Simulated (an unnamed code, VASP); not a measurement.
# Cross-check of P (blue phosphorene 6 layers, AA') between VASP and the unnamed code, part 2 of 2

One calculation is typed for both programs; each brings its own data sets. How far apart do they land? Of the first pair: The structure shown is the start of the unnamed-code relaxation below; VASP solves that cell, so the two are compared at the walk's first step.

VASP 6.6.1 and the unnamed code.

So far: Starting point; the unnamed code: relaxation, PBE with D3(BJ).

## 3. VASP: single point, PBE with D3(BJ), start cell, pair 1

Level of this step: PBE with D3(BJ); plane waves and PAW (P) (VASP).

The same cell, functional, mesh and smearing now go to VASP, with its own data sets.

Lines of VASP's logs that name or quote its potential files are left out.

The input, INCAR:

```
SYSTEM = P
PREC = Accurate
ENCUT = 400
EDIFF = 1E-06
NELM = 120
ISMEAR = -1
SIGMA = 0.05
LREAL = .FALSE.
ALGO = Normal
GGA = PE
IVDW = 12
NBANDS = 42
LORBIT = 11
LWAVE = .FALSE.
LCHARG = .FALSE.
ISIF = 2
LDIPOL = .TRUE.
IDIPOL = 3
DIPOL = 0.5 0.5 0.5
LVHAR = .TRUE.
LASPH = .TRUE.
GGA_COMPAT = .FALSE.
EFERMI = MIDGAP
NELMDL = -8
KPAR = 2
```

The input, POSCAR:

```
P
1.0
    3.2800000000      0.0000000000      0.0000000000
   -1.6400000000      2.8405630000      0.0000000000
    0.0000000000      0.0000000000     77.8400000000
P
12
Direct
    0.6666666080      0.3333332160      0.3494347379
    0.3333333920      0.6666667840      0.3653648510
    0.3333333920      0.6666667840      0.4064748201
    0.6666666080      0.3333332160      0.4224049332
    0.6666666080      0.3333332160      0.4635149024
    0.3333333920      0.6666667840      0.4794450154
    0.3333333920      0.6666667840      0.5205549846
    0.6666666080      0.3333332160      0.5364850976
    0.6666666080      0.3333332160      0.5775950668
    0.3333333920      0.6666667840      0.5935251799
    0.3333333920      0.6666667840      0.6346351490
    0.6666666080      0.3333332160      0.6505652621
```

The input, KPOINTS:

```
Automatic mesh
0
Gamma
12 12 1
0 0 0
```

PAW data sets: P (PBE family, release 64).

On the command line:

```bash
$ mpirun -np 2 vasp_std
```

Numbers of over 12 decimals in the logs are rounded to 6 here.

Log:

```text
[banner, memory and clock lines left out]
running    2 mpi-ranks, on    1 nodes
 distrk:  each k-point on    1 cores,    2 groups
 distr:  one band on    1 cores,    1 groups

 POSCAR found type information on POSCAR P
 POSCAR found :  1 types and      12 ions
 LDA part: xc-table for (Slater+PW92), standard interpolation
|                                                                             |
|           W    W    AA    RRRRR   N    N  II  N    N   GGGG   !!!           |
|           W    W   A  A   R    R  NN   N  II  NN   N  G    G  !!!           |
|           W    W  A    A  R    R  N N  N  II  N N  N  G       !!!           |
|           W WW W  AAAAAA  RRRRR   N  N N  II  N  N N  G  GGG   !            |
|           WW  WW  A    A  R   R   N   NN  II  N   NN  G    G                |
|           W    W  A    A  R    R  N    N  II  N    N   GGGG   !!!           |
|                                                                             |
|     One of the lattice vectors is very long (>50 A), but AMIN is rather     |
|     large. This can spoil convergence since charge sloshing might occur     |
|     along the long lattice vector. If problems with convergence are         |
|     observed, try to decrease AMIN to a smaller value (e.g. 0.01).          |
|     Note: This warning only applies if the self-consistency cycle is        |
|     used.                                                                   |
|                                                                             |

 POSCAR, INCAR and KPOINTS ok, starting setup
 FFT: planning ... GRIDC
 FFT: planning ... GRID_SOFT
 FFT: planning ... GRID
 WAVECAR not read
 entering main loop
       N       E                     dE             d eps       ncg     rms          rms(c)
DAV:   1     0.389438982428E+03    0.38944E+03   -0.17385E+04  1660   0.850E+02
DAV:   2    -0.144591159501E+02   -0.40390E+03   -0.38519E+03  2316   0.189E+02
DAV:   3    -0.622565588692E+02   -0.47797E+02   -0.47208E+02  1910   0.697E+01
DAV:   4    -0.637602739887E+02   -0.15037E+01   -0.14928E+01  2230   0.148E+01
DAV:   5    -0.638097283316E+02   -0.49454E-01   -0.49393E-01  2496   0.251E+00
DAV:   6    -0.638107006201E+02   -0.97229E-03   -0.97187E-03  2336   0.336E-01
DAV:   7    -0.638107357262E+02   -0.35106E-04   -0.35098E-04  2488   0.562E-02
DAV:   8    -0.638107369087E+02   -0.11825E-05   -0.11821E-05  2064   0.851E-03    0.174E+01
DAV:   9    -0.633860798881E+02    0.42466E+00   -0.27706E-01  2016   0.216E+00    0.103E+01
DAV:  10    -0.632927645387E+02    0.93315E-01   -0.74029E-01  2152   0.438E+00    0.114E+00
DAV:  11    -0.632507036543E+02    0.42061E-01   -0.69461E-01  2156   0.429E+00    0.616E-01
DAV:  12    -0.632235131094E+02    0.27191E-01   -0.17602E-01  2122   0.208E+00    0.449E-01
DAV:  13    -0.632240217172E+02   -0.50861E-03   -0.35580E-02  1938   0.804E-01    0.279E-01
DAV:  14    -0.632236160048E+02    0.40571E-03   -0.63388E-03  2028   0.398E-01    0.144E-01
DAV:  15    -0.632239022186E+02   -0.28621E-03   -0.27189E-03  2126   0.260E-01    0.807E-02
DAV:  16    -0.632239407642E+02   -0.38546E-04   -0.10342E-03  2024   0.177E-01    0.592E-02
DAV:  17    -0.632240416045E+02   -0.10084E-03   -0.25615E-04  2192   0.918E-02    0.440E-02
DAV:  18    -0.632240415099E+02    0.94580E-07   -0.19054E-04  2002   0.667E-02    0.261E-02
DAV:  19    -0.632240458154E+02   -0.43055E-05   -0.27117E-05  2192   0.371E-02    0.230E-02
DAV:  20    -0.632240554650E+02   -0.96497E-05   -0.22920E-05  2022   0.225E-02    0.213E-02
DAV:  21    -0.632240620807E+02   -0.66156E-05   -0.55260E-06  2028   0.110E-02    0.139E-02
DAV:  22    -0.632240726381E+02   -0.10557E-04   -0.23197E-06  1642   0.953E-03    0.881E-03
DAV:  23    -0.632240898917E+02   -0.17254E-04   -0.33933E-06  1790   0.617E-03    0.514E-03
DAV:  24    -0.632240900137E+02   -0.12193E-06   -0.66369E-07  1276   0.830E-03
   1 F= -.66915146E+02 E0= -.66902871E+02  d E =-.245506E-01
```

Hardware: 2 MPI ranks of AMD EPYC 9R05 (Zen 5), shared host.

From OUTCAR (step 3):

```text
ion  position               nearest neighbor table
   1  0.667  0.333  0.349-   2 2.26   2 2.26   2 2.26
   2  0.333  0.667  0.365-   1 2.26   1 2.26   1 2.26
   3  0.333  0.667  0.406-   4 2.26   4 2.26   4 2.26
   4  0.667  0.333  0.422-   3 2.26   3 2.26   3 2.26
   5  0.667  0.333  0.464-   6 2.26   6 2.26   6 2.26
   6  0.333  0.667  0.479-   5 2.26   5 2.26   5 2.26
   7  0.333  0.667  0.521-   8 2.26   8 2.26   8 2.26
   8  0.667  0.333  0.536-   7 2.26   7 2.26   7 2.26
   9  0.667  0.333  0.578-  10 2.26  10 2.26  10 2.26
  10  0.333  0.667  0.594-   9 2.26   9 2.26   9 2.26
  11  0.333  0.667  0.635-  12 2.26  12 2.26  12 2.26
  12  0.667  0.333  0.651-  11 2.26  11 2.26  11 2.26

  LATTYP: Found a hexagonal cell.
 ALAT       =     3.2800000000
 C/A-ratio  =    23.7317073171

 Subroutine GETGRP returns: Found 12 space group operations
 (whereof 12 operations were pure point group operations)

The static configuration has the point symmetry D_3h.

 Found     19 irreducible k-points:

   k-points           NKPTS =     19   k-points in BZ     NKDIM =     19   number of bands    NBANDS=     42

   dimension x,y,z NGX =    24 NGY =   24 NGZ =  512
   dimension x,y,z NGXF=    48 NGYF=   48 NGZF= 1024

   ENCUT  =  400.0 eV  29.40 Ry    5.42 a.u.   5.35  5.35126.94*2*pi/ulx,y,z

   NELECT =      60.0000    total number of electrons

 k-points in reciprocal lattice and weights: Automatic mesh
   0.00000000  0.00000000  0.00000000       0.007
   0.08333333  0.00000000  0.00000000       0.042
   0.16666667  0.00000000  0.00000000       0.042
   0.25000000  0.00000000  0.00000000       0.042
   0.33333333  0.00000000  0.00000000       0.042
   0.41666667  0.00000000  0.00000000       0.042
   0.50000000  0.00000000  0.00000000       0.021
   0.08333333  0.08333333  0.00000000       0.042
   0.16666667  0.08333333  0.00000000       0.083
[...]
0.33333333  0.25000000  0.00000000       0.083
   0.33333333  0.33333333  0.00000000       0.014

 dipolmoment           0.000000      0.000000     -0.000000 electrons x Angstroem

 average (electrostatic) potential at core
       1 -90.6242       2 -90.6233       3 -90.6408       4 -90.6555       5 -90.7211
       6 -90.7252       7 -90.7252       8 -90.7211       9 -90.6555      10 -90.6408
      11 -90.6233      12 -90.6242

 E-fermi :  -0.9977

 k-point     1 :       0.0000    0.0000    0.0000
  band No.  band energies     occupation
    ...
     25      -2.6573      2.00000
     26      -2.6551      2.00000
     27      -2.6551      2.00000
     28      -2.4080      2.00000
     29      -1.5583      1.99997
     30      -0.8918      0.21479
     31       1.1204      0.00000
     32       1.1389      0.00000
     33       1.1389      0.00000
     34       1.1894      0.00000
    ...

 k-point     2 :       0.0833    0.0000    0.0000
  band No.  band energies     occupation
    ...
     25      -2.9525      2.00000
     26      -2.9043      2.00000
     27      -2.9019      2.00000
     28      -2.3387      2.00000
     29      -1.5113      1.99993
     30      -0.8713      0.14785
     31       0.8070      0.00000
     32       0.8899      0.00000
     33       0.9598      0.00000
     34       1.0284      0.00000
    ...

 k-point     3 :       0.1667    0.0000    0.0000
  band No.  band energies     occupation
    ...
     25      -3.4384      2.00000
     26      -3.4356      2.00000
     27      -3.0092      2.00000
     28      -2.2188      2.00000
     29      -1.4497      1.99976
     30      -0.8903      0.20914
     31       0.0648      0.00000
     32       0.1703      0.00000
     33       0.2707      0.00000
     34       0.3804      0.00000
    ...

 Edisp (eV)   -3.69106

  Total      -2.20274    -2.20274     3.95912     0.00000     0.00000    -0.00000
  in kB      -4.86623    -4.86623     8.74637     0.00000     0.00000    -0.00000
  external pressure =       -0.33 kB  Pullay stress =        0.00 kB

  energy-cutoff  :      400.00
  volume of cell :      725.24
      direct lattice vectors                 reciprocal lattice vectors
     3.280000000  0.000000000  0.000000000     0.304878049  0.176021444  0.000000000
    -1.640000000  2.840563000  0.000000000     0.000000000  0.352042887  0.000000000
     0.000000000  0.000000000 77.840000000     0.000000000  0.000000000  0.012846865

 POSITION                                       TOTAL-FORCE (eV/Angst)
 -----------------------------------------------------------------------------------
      1.64000      0.94685     27.20000         0.000000     -0.000000      0.061866
      0.00000      1.89371     28.44000         0.000000      0.000000     -0.462591
      0.00000      1.89371     31.64000        -0.000000      0.000000      0.502562
      1.64000      0.94685     32.88000         0.000000      0.000000     -0.354593
      1.64000      0.94685     36.08000        -0.000000     -0.000000      0.432663
      0.00000      1.89371     37.32000        -0.000000      0.000000     -0.385516
      0.00000      1.89371     40.52000        -0.000000      0.000000      0.385516
      1.64000      0.94685     41.76000        -0.000000     -0.000000     -0.432663
      1.64000      0.94685     44.96000         0.000000      0.000000      0.354593
      0.00000      1.89371     46.20000         0.000000     -0.000000     -0.502562
      0.00000      1.89371     49.40000         0.000000     -0.000000      0.462591
      1.64000      0.94685     50.64000        -0.000000      0.000000     -0.061866
 -----------------------------------------------------------------------------------
    total drift:                                0.000000     -0.000002      0.000000

  FREE ENERGIE OF THE ION-ELECTRON SYSTEM (eV)
  ---------------------------------------------------
  free  energy   TOTEN  =       -66.9151462762 eV

  energy  without entropy=      -66.8905957224  energy(sigma->0) =      -66.90287100

 vacuum level on the upper side and lower side of the slab         3.623         3.623

 total charge
# of ion       s       p       d       tot
------------------------------------------
    1        1.098   1.350   0.000   2.448
    2        1.103   1.354   0.000   2.457
    3        1.107   1.347   0.000   2.454
    4        1.104   1.347   0.000   2.452
    5        1.107   1.343   0.000   2.450
    6        1.105   1.344   0.000   2.449
    7        1.105   1.344   0.000   2.449
    8        1.107   1.343   0.000   2.450
    9        1.104   1.347   0.000   2.452
   10        1.107   1.347   0.000   2.454
   11        1.103   1.354   0.000   2.457
   12        1.098   1.350   0.000   2.448
--------------------------------------------------
tot         13.248  16.172   0.000  29.420

[... 3 further parts left out ...]
```

## 4. Comparison

Known differences besides the potentials themselves: the unnamed code cuts the interaction across the vacuum, VASP repeats the sheet with a dipole correction (LDIPOL); the cutoff is 420 eV in the unnamed code and 400 eV in VASP. Total energies have different zeros and are not compared.

Forces on 8 of the 12 atoms, those with the largest forces and the largest differences (eV/Å; atoms numbered as in POSCAR):

| atom | unnamed code x, y, z | VASP x, y, z |
| --- | --- | --- |
| P2 | 0.000, 0.000, -0.376 | 0.000, 0.000, -0.463 |
| P3 | 0.000, 0.000, 0.426 | 0.000, 0.000, 0.503 |
| P5 | 0.000, 0.000, 0.353 | 0.000, 0.000, 0.433 |
| P6 | 0.000, 0.000, -0.305 | 0.000, 0.000, -0.386 |
| P8 | 0.000, 0.000, -0.353 | 0.000, 0.000, -0.433 |
| P9 | 0.000, 0.000, 0.273 | 0.000, 0.000, 0.355 |
| P10 | 0.000, 0.000, -0.426 | 0.000, 0.000, -0.503 |
| P11 | 0.000, 0.000, 0.376 | 0.000, 0.000, 0.463 |

The forces differ by 46 meV/Å r.m.s., which is 20.3 % of the r.m.s. force of 0.228 eV/Å (both taken over all components). Where the cell holds vacuum, a pressure given here is an average over it and none of the material.

## 5. The unnamed code: relaxation, PBE with D3(BJ)

This run makes the geometry at which the two programs are then compared.

The structure compared here is the end of the unnamed-code relaxation.

This is the run of step 2 again, met here at its other cell.

## 6. VASP: single point, PBE with D3(BJ), relaxed cell, pair 2

The same cell, functional, mesh and smearing now go to VASP, with its own data sets.

INCAR is that of step 3.

The input, POSCAR:

```
P
1.0
    3.2476423701      0.0000000000      0.0000000000
   -1.6238211851      2.8125407949      0.0000000000
    0.0000000000      0.0000000000     77.8399999985
P
12
Direct
    0.6666666667      0.3333333333      0.3265700253
    0.3333333333      0.6666666667      0.3425889995
    0.3333333333      0.6666666667      0.3928261931
    0.6666666667      0.3333333333      0.4088427898
    0.6666666667      0.3333333333      0.4589424318
    0.3333333333      0.6666666667      0.4749588905
    0.3333333333      0.6666666667      0.5250411095
    0.6666666667      0.3333333333      0.5410575682
    0.6666666667      0.3333333333      0.5911572102
    0.3333333333      0.6666666667      0.6071738069
    0.3333333333      0.6666666667      0.6574110005
    0.6666666667      0.3333333333      0.6734299747
```

KPOINTS is that of step 3.

On the command line:

```bash
$ mpirun -np 2 vasp_std
```

Log:

```text
[banner, memory and clock lines left out]
running    2 mpi-ranks, on    1 nodes
[...]
LDA part: xc-table for (Slater+PW92), standard interpolation
 [... a notice as in an earlier step ...]

 POSCAR, INCAR and KPOINTS ok, starting setup
[...]
entering main loop
       N       E                     dE             d eps       ncg     rms          rms(c)
DAV:   1     0.379397409074E+03    0.37940E+03   -0.17558E+04  1660   0.855E+02
DAV:   2    -0.171328445243E+02   -0.39653E+03   -0.37812E+03  2276   0.188E+02
DAV:   3    -0.634769397422E+02   -0.46344E+02   -0.45913E+02  1950   0.689E+01
DAV:   4    -0.647835349886E+02   -0.13066E+01   -0.12993E+01  2140   0.140E+01
[...]
DAV:  26    -0.642122353685E+02   -0.25061E-05   -0.34840E-08  1068   0.477E-04    0.765E-04
DAV:  27    -0.642122364352E+02   -0.10667E-05   -0.10386E-08   990   0.303E-04    0.465E-04
DAV:  28    -0.642122371775E+02   -0.74234E-06   -0.97190E-09  1026   0.317E-04
   1 F= -.67497665E+02 E0= -.67497663E+02  d E =-.414864E-05
```

From OUTCAR (step 6):

```text
 Edisp (eV)   -3.28543

  Total      -0.45771    -0.45771    -0.69175     0.00000     0.00000     0.00000
  in kB      -1.03142    -1.03142    -1.55880     0.00000     0.00000     0.00000
  external pressure =       -1.21 kB  Pullay stress =        0.00 kB

 POSITION                                       TOTAL-FORCE (eV/Angst)
 -----------------------------------------------------------------------------------
      1.62382      0.93751     25.42021        -0.000000      0.000000      0.089463
     -0.00000      1.87503     26.66713         0.000000      0.000000     -0.089570
     -0.00000      1.87503     30.57759         0.000000     -0.000000      0.089742
      1.62382      0.93751     31.82432        -0.000000     -0.000000     -0.089689
      1.62382      0.93751     35.72408         0.000000      0.000000      0.090085
     -0.00000      1.87503     36.97080        -0.000000     -0.000000     -0.090367
     -0.00000      1.87503     40.86920        -0.000000      0.000000      0.090367
      1.62382      0.93751     42.11592         0.000000      0.000000     -0.090085
      1.62382      0.93751     46.01568        -0.000000     -0.000000      0.089689
     -0.00000      1.87503     47.26241        -0.000000      0.000000     -0.089742
     -0.00000      1.87503     51.17287        -0.000000     -0.000000      0.089570
      1.62382      0.93751     52.41979         0.000000      0.000000     -0.089463
 -----------------------------------------------------------------------------------
    total drift:                               -0.000000      0.000000      0.000000

  FREE ENERGIE OF THE ION-ELECTRON SYSTEM (eV)
  ---------------------------------------------------
  free  energy   TOTEN  =       -67.4976654096 eV

  energy  without entropy=      -67.4976612610  energy(sigma->0) =      -67.49766334

[... 1 part as in an earlier step ...]

[... 2 further parts left out ...]
[key lines of the parts left out:]
E-fermi :  -1.3204
```

## 7. Comparison

Compared:

| quantity | unnamed code | VASP | difference |
| --- | --- | --- | --- |
| gap on the k mesh (eV) | 1.056 | 1.096 | -0.040 |

Forces on 7 of the 12 atoms, those with the largest forces and the largest differences (eV/Å; atoms numbered as in POSCAR):

| atom | unnamed code x, y, z | VASP x, y, z |
| --- | --- | --- |
| P3 | 0.000, 0.000, 0.000 | 0.000, 0.000, 0.090 |
| P5 | 0.000, 0.000, 0.000 | 0.000, 0.000, 0.090 |
| P6 | 0.000, 0.000, 0.000 | 0.000, 0.000, -0.090 |
| P7 | 0.000, 0.000, 0.000 | 0.000, 0.000, 0.090 |
| P8 | 0.000, 0.000, 0.000 | 0.000, 0.000, -0.090 |
| P9 | 0.000, 0.000, 0.000 | 0.000, 0.000, 0.090 |
| P10 | 0.000, 0.000, 0.000 | 0.000, 0.000, -0.090 |

The forces differ by 52 meV/Å r.m.s., where the r.m.s. force is 0.000 eV/Å in the unnamed code and 0.052 eV/Å in VASP: the atoms lie near their places of rest in the unnamed code, so a percentage would say little (all taken over all components). A gap on the mesh is an upper bound, since the band edges may lie between its points. Where the cell holds vacuum, a pressure given here is an average over it and none of the material.

## 8. Results

| Item | Value |
| --- | --- |
| r.m.s. force difference (single point, PBE with D3(BJ), start cell, pair 1) | 20 % of the r.m.s. force |
| r.m.s. force difference (single point, PBE with D3(BJ), relaxed cell, pair 2) | 52 meV/Å |

**Reading.** The r.m.s. force difference is 20 % of the r.m.s. force (single point, PBE with D3(BJ), start cell, pair 1), beyond the 3 % picked in this series as the mark of a large difference. What causes the difference of the single point, PBE with D3(BJ), start cell, pair 1 pair stays open here. What causes the difference of the single point, PBE with D3(BJ), relaxed cell, pair 2 pair stays open here. How closely two codes agree says nothing of how well the functional describes the real material.

[Lines on the potential files, build, host, timing and source positions are cut from VASP's logs without a mark.]

[Logs are printed without paths, hosts, clocks, repeated set-up lines and the standing remarks that a program may print on its own settings, such as how far it seeks lower states.]

[Hosts, paths, dates, database ids (printed as entryN), source tags and the programs' standing remarks are cut or masked in the printed files.]

[VASP runs that did not converge can be left out without a line of their own.]
